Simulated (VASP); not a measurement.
OSZICAR of a VASP run on HgS (zinc blende):

### OSZICAR
```
       N       E                     dE             d eps       ncg     rms          rms(c)
DAV:   1    -0.589203624777E+01   -0.58920E+01   -0.43094E-01   426   0.843E+00    0.238E+00
DAV:   2    -0.589730240596E+01   -0.52662E-02   -0.45608E-02   456   0.264E+00    0.129E+00
DAV:   3    -0.589568758443E+01    0.16148E-02   -0.48490E-03   481   0.872E-01    0.764E-01
DAV:   4    -0.589537528658E+01    0.31230E-03   -0.66124E-04   461   0.259E-01    0.454E-01
DAV:   5    -0.589531674579E+01    0.58541E-04   -0.10401E-04   451   0.925E-02    0.273E-01
DAV:   6    -0.589530033360E+01    0.16412E-04   -0.16546E-05   446   0.401E-02    0.163E-01
DAV:   7    -0.589529396184E+01    0.63718E-05   -0.41478E-06   436   0.201E-02    0.968E-02
DAV:   8    -0.589529239881E+01    0.15630E-05   -0.18928E-06   431   0.120E-02    0.585E-02
DAV:   9    -0.589529224556E+01    0.15325E-06   -0.61130E-07   278   0.708E-03
   1 F= -.58952922E+01 E0= -.58952922E+01  d E =-.181210E-07
       N       E                     dE             ncg
```

Which electronic solver shows in the log?

It is blocked Davidson (ALGO = Normal, or the opening steps of other solvers). The INCAR had ALGO = Normal.

Can the final energy be trusted as converged?

Self-consistency was reached. It stopped with EDIFF = 1E-6, NELM = 60 (HSE06 screened hybrid, plane waves, VASP's PBE PAW potentials (set 64)).

The compound is HgS in the zinc blende structure, metacinnabar; cinnabar is the stable form. It was relaxed first, which changed the volume by +8 %. The cell's shape comes from a PBE relaxation.
